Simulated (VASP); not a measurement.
OSZICAR of a VASP run on MgI$_{2}$ (1T layered):

**OSZICAR**
```
       N       E                     dE             d eps       ncg     rms          rms(c)
DAV:   1     0.779827659083E+02    0.77983E+02   -0.60738E+03   672   0.104E+03
DAV:   2    -0.364303238326E+01   -0.81626E+02   -0.75500E+02   968   0.156E+02
DAV:   3    -0.897012229319E+01   -0.53271E+01   -0.53079E+01   860   0.478E+01
DAV:   4    -0.905600813715E+01   -0.85886E-01   -0.85868E-01   856   0.749E+00
DAV:   5    -0.905744944331E+01   -0.14413E-02   -0.14413E-02   844   0.943E-01    0.562E+00
DAV:   6    -0.895740114596E+01    0.10005E+00   -0.10044E-01   740   0.175E+00    0.354E+00
DAV:   7    -0.892983865013E+01    0.27562E-01   -0.11136E-01   756   0.185E+00    0.492E-01
DAV:   8    -0.892743059070E+01    0.24081E-02   -0.98306E-03   744   0.607E-01    0.187E-01
DAV:   9    -0.892741558461E+01    0.15006E-04   -0.25498E-04   812   0.124E-01    0.652E-02
DAV:  10    -0.892741520444E+01    0.38017E-06   -0.16695E-05   804   0.282E-02    0.596E-02
DAV:  11    -0.892741306503E+01    0.21394E-05   -0.46569E-06   784   0.150E-02    0.147E-02
DAV:  12    -0.892741301590E+01    0.49134E-07   -0.24676E-07   476   0.383E-03
   1 F= -.63487399E+01 E0= -.63487399E+01  d E =-.634874E+01
```

Question: Which electronic solver shows in the log?

Answer: It is blocked Davidson (ALGO = Normal, or the opening steps of other solvers). The INCAR had ALGO = Normal.

Question: Can the final energy be trusted as converged?

Answer: The run converged. It stopped with EDIFF = 1E-6, NELM = 100, NSW = 40 and EDIFFG = -0.02 after 1 ionic step (LDA (Ceperley-Alder, Perdew-Zunger), plane waves, VASP's LDA PAW potentials (set 64)).

The compound is MgI2 in the 1T layered structure. This run relaxes it under an external pressure of 5 GPa (PSTRESS = 50), so F and E0 in the last line are enthalpies, with the PV term included. The energy without that term is the -8.927 eV of the last DAV step.
